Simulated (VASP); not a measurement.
A convergence study with VASP on Ir (fcc): one setting is varied, all else stays as given below, so the limit is that of these other settings. The cell's lengths are 1 % over those of the tabulated start, so it is off equilibrium.

```
Ir
1.0
    0.00000     1.93920     1.93920
    1.93920     0.00000     1.93920
    1.93920     1.93920     0.00000
Ir
1
Direct
  0.00000   0.00000   0.00000
```

Level of theory: PBE GGA, VASP's PBE PAW potentials (set 64) (plane waves; VASP). The tightest run used: 1000 eV cut-off, 18×18×18 Γ-centred mesh, first-order Methfessel-Paxton smearing of 0.10 eV, potentials Ir.

Problem. The settings run are ENCUT = 150; ENCUT = 200; ENCUT = 250; ENCUT = 300; ENCUT = 350; ENCUT = 400; ENCUT = 450; ENCUT = 500; ENCUT = 550; ENCUT = 600; ENCUT = 650; ENCUT = 700; ENCUT = 750; ENCUT = 800; ENCUT = 850; ENCUT = 1000. From which on does the stress (every component) stay within 0.2 GPa of the tightest run?

Solution. From ENCUT = 400 on: it is off by 0.00 there and by no more than 0.2 in any finer run, while ENCUT = 350 is off by 0.30.
| setting | E (eV/atom) | pressure (GPa) | plane waves | difference judged (GPa) |
|---|---|---|---|---|
| ENCUT = 150 | -8.4175 | -142.08 | 70 | 140.49 |
| ENCUT = 200 | -8.8344 | -10.65 | 113 | 9.06 |
| ENCUT = 250 | -8.8572 | -1.97 | 140 | 0.38 |
| ENCUT = 300 | -8.8510 | -2.55 | 190 | 0.96 |
| ENCUT = 350 | -8.8501 | -1.89 | 229 | 0.30 |
| ENCUT = 400 | -8.8505 | -1.59 | 283 | 0.00 |
| ENCUT = 450 | -8.8505 | -1.67 | 332 | 0.08 |
| ENCUT = 500 | -8.8506 | -1.69 | 388 | 0.10 |
| ENCUT = 550 | -8.8509 | -1.61 | 444 | 0.02 |
| ENCUT = 600 | -8.8510 | -1.57 | 531 | 0.02 |
| ENCUT = 650 | -8.8510 | -1.58 | 568 | 0.01 |
| ENCUT = 700 | -8.8510 | -1.60 | 636 | 0.00 |
| ENCUT = 750 | -8.8510 | -1.59 | 701 | 0.00 |
| ENCUT = 800 | -8.8510 | -1.59 | 763 | 0.00 |
| ENCUT = 850 | -8.8510 | -1.59 | 869 | 0.00 |
| ENCUT = 1000 | -8.8509 | -1.59 | 1067 | 0.00 |

Left out are rungs that failed or repeat a setting and relaxations that didn't move; long series are thinned to 24 rows.

The compound is Ir in the fcc structure. The cell was not relaxed at this level.
